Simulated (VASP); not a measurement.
Computed with LDA (Ceperley-Alder, Perdew-Zunger), VASP's LDA PAW potentials (set 64) (plane waves; VASP).

Gaps are without spin-orbit coupling.

Problem. Order these relaxed crystals by band gap, smallest first: BaBrF, P4/nmm (129); LiC, Immm (71); NaLiCdS2, P3m1 (156); MgBr2, P-3m1 (164).

Solution. NaLiCdS2, P3m1 (156) (1.65 eV), LiC, Immm (71) (3.04 eV), MgBr2, P-3m1 (164) (4.17 eV), BaBrF, P4/nmm (129) (4.54 eV)
